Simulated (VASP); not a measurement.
Wanted: the native input for a VASP 6.6.1 run.

```
Task                   : relaxation of cell and atoms
Functional             : PBE
Potentials or basis    : VASP PAW PBE potentials, release 64 (Ti_sv, Sn_d, S)
Cutoff                 : 520 eV
k mesh                 : 4 × 4 × 2
Occupations            : gaussian, width 0.15 eV
Spin                   : no spin polarisation
Further INCAR settings : PREC = Normal; ALGO = Fast; EDIFF = 0.0001; IBRION = 2; EDIFFG = -0.08; NSW = 24; ISIF = 3
```

The structure of TiSnS4 lies in POSCAR:

```
TiSnS4
1.0
    3.9888277600      0.0000000000      0.0000000000
   -1.9944138800      3.4544261700      0.0000000000
    0.0000000000      0.0000000000      8.4972057000
Ti Sn S
1 1 4
Direct
    0.0000000000      0.0000000000      0.0000000000
    0.0000000000      0.0000000000      0.5000000000
    0.3333333300      0.6666666700      0.7431401600
    0.3333333300      0.6666666700      0.2568598400
    0.6666666700      0.3333333300      0.7431401600
    0.6666666700      0.3333333300      0.2568598400
```

The cell was built by a generator and needn't be a form met in nature.

One way to write it, as run:

INCAR

```
SYSTEM = TiSnS4
ALGO = Fast ; EDIFF = 1E-4
EDIFFG = -0.08 ; ENCUT = 520
GGA = PE ; IBRION = 2
ISIF = 3 ; ISMEAR = 0
LASPH = .True. ; LCHARG = .False.
LREAL = .False. ; LWAVE = .False.
NELM = 60 ; NSW = 24
PREC = Normal ; SIGMA = 0.15
```

KPOINTS

```
k-points
0
Gamma
  4 4 2
  0 0 0
```

Potentials or basis: VASP PAW PBE potentials, release 64 (Ti_sv, Sn_d, S).

Run with:

```bash
$ cat potpaw_PBE.64/Ti_sv/POTCAR potpaw_PBE.64/Sn_d/POTCAR potpaw_PBE.64/S/POTCAR > POTCAR
$ mpirun -np 1 vasp_std > vasp.out
```

Results of the run:

- Relaxed volume: 18.19 Å³/atom
- Relaxed cell: a = 4.566 Å, b = 4.566 Å, c = 6.046 Å, α = 90.00°, β = 90.00°, γ = 120.00°
- Space group after relaxing (to 0.05 Å): P6/mmm (No. 191)
- Energy gained by relaxing: 589.0 meV/atom
- Ionic steps: 21
- Pressure after relaxing: 0.4 GPa
- Largest force after relaxing: 0.078 eV/Å
- Band gap on the k mesh: none (metal or under the smearing width)

Caveat: the k mesh is coarse (spacing up to 0.45 Å⁻¹), so the values aren't converged; the relaxation stopped at a loose force limit of 0.08 eV/Å, so its end isn't a converged minimum.

Run time: 3.6 min on 1 thread of Intel(R) Xeon(R) 6975P-C (Granite Rapids), with other jobs on the host, peak memory 0.19 GiB.
